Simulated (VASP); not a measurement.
A convergence study with VASP on KTaO3 (cubic perovskite): one setting is varied, all else stays as given below, so the limit is that of these other settings.

```yaml
crystal:
  lattice:
    - [3.99000, 0.00000, 0.00000]
    - [0.00000, 3.99000, 0.00000]
    - [0.00000, 0.00000, 3.99000]
  atoms:
    - { symbol: K, position: [0.00000, 0.00000, 0.00000] }
    - { symbol: Ta, position: [0.50000, 0.50000, 0.50000] }
    - { symbol: O, position: [0.50000, 0.00000, 0.50000] }
    - { symbol: O, position: [0.00000, 0.50000, 0.50000] }
    - { symbol: O, position: [0.50000, 0.50000, 0.00000] }
```

All values below come from PBEsol GGA, VASP's PBE PAW potentials (set 64) (plane waves; VASP). The tightest run used: 700 eV cut-off, 14×14×14 Γ-centred mesh, Gaussian smearing of 0.050 eV, potentials K_sv Ta_pv O.

Gaps are read on the run's mesh, which can miss a band edge.

### Question
The settings run are 2×2×2 mesh; 3×3×3 mesh; 4×4×4 mesh; 5×5×5 mesh; 6×6×6 mesh; 7×7×7 mesh; 8×8×8 mesh; 9×9×9 mesh; 10×10×10 mesh; 11×11×11 mesh; 12×12×12 mesh; 13×13×13 mesh; 14×14×14 mesh. From which on does the energy per atom stay within 0.005 eV/atom of the tightest run?

### Answer
From 5×5×5 mesh on: it is off by 0.0011 there and by no more than 0.005 in any finer run, while 4×4×4 mesh is off by 0.0053.
```csv
setting,E (eV/atom),pressure (GPa),gap on the mesh (eV),irreducible k-points,difference judged (eV/atom)
2×2×2 mesh,-8.3780,1.90,1.727,4,0.2095
3×3×3 mesh,-8.5583,0.10,2.301,4,0.0292
4×4×4 mesh,-8.5822,-0.13,2.066,10,0.0053
5×5×5 mesh,-8.5864,-0.16,2.194,10,0.0011
6×6×6 mesh,-8.5873,-0.16,2.084,20,0.0002
7×7×7 mesh,-8.5875,-0.17,2.144,20,0.0000
8×8×8 mesh,-8.5875,-0.17,2.085,35,0.0000
9×9×9 mesh,-8.5875,-0.16,2.122,35,0.0000
10×10×10 mesh,-8.5875,-0.17,2.085,56,0.0000
11×11×11 mesh,-8.5875,-0.16,2.110,56,0.0000
12×12×12 mesh,-8.5875,-0.16,2.085,84,0.0000
13×13×13 mesh,-8.5875,-0.16,2.103,84,0.0000
14×14×14 mesh,-8.5875,-0.16,2.085,120,0.0000
```

The compound is KTaO3 in the cubic perovskite structure. The cell was not relaxed at this level.
